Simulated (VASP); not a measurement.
Level of theory: LDA (Ceperley-Alder, Perdew-Zunger), VASP's LDA PAW potentials (set 64) (plane waves; VASP).

VASP input:

### KPOINTS
```
Automatic
0
gamma
  6 6 4
0 0 0
```

POSCAR:
```
ZrO2
1
    3.5643180523     0.0000000000    -0.0000000000
    0.0000000000     3.5643180523     0.0000000000
    0.0000000000     0.0000000000     5.1189653481
Zr O
2 4
Direct
  1.0000000000   0.0000000000   0.0000000000
  0.5000000000   0.5000000000   0.5000000000
  0.0000000000   0.5000000000   0.2940279832
  0.0000000000   0.5000000000   0.7940279832
  0.5000000000   0.0000000000   0.2059720168
  0.5000000000   0.0000000000   0.7059720168
```

INCAR:
```
ALGO=Normal
EDIFF=1E-6
EDIFFG=-0.02
ENCUT=520
IBRION=2
ISIF=3
ISMEAR=0
LASPH=.TRUE.
LCHARG=.FALSE.
LMAXMIX=4
LREAL=.FALSE.
LWAVE=.FALSE.
NELM=100
NSW=60
PREC=Accurate
SIGMA=0.05
SYSTEM=ZrO2
```

POTCAR, in this order: Zr_sv O (LDA.64 set). Program: vasp_std.

Problem. What does the run give for the energy per atom (σ→0), volume per atom, band gap (on the k-mesh)?

Solution. 
```json
{
 "energy per atom (σ→0)": "-10.470 eV/atom",
 "band gap (on the k-mesh)": "3.96 eV",
 "volume_per_atom": "10.82 Å³/atom"
}
```

### OSZICAR
```
...
   4 F= -.62818584E+02 E0= -.62818584E+02  d E =-.301478E-03
       N       E                     dE             d eps       ncg     rms          rms(c)
DAV:   1    -0.628186541145E+02   -0.70624E-04   -0.11200E-01  1680   0.217E+00    0.979E-02
DAV:   2    -0.628188098196E+02   -0.15571E-03   -0.19900E-03  1944   0.261E-01    0.593E-02
DAV:   3    -0.628187939617E+02    0.15858E-04   -0.74363E-05  2276   0.572E-02    0.173E-02
DAV:   4    -0.628187926979E+02    0.12638E-05   -0.11650E-05  1996   0.227E-02    0.492E-03
DAV:   5    -0.628187926888E+02    0.91040E-08   -0.73117E-07   892   0.651E-03
   5 F= -.62818793E+02 E0= -.62818793E+02  d E =-.208974E-03
```

The structure comes from a computed database's ZrO2 entry (P4_2/nmc); how it stands against other phases isn't given here. This run relaxes it. Symmetry was kept, so distortions that lower it aren't found. The start is the result of an earlier pass.
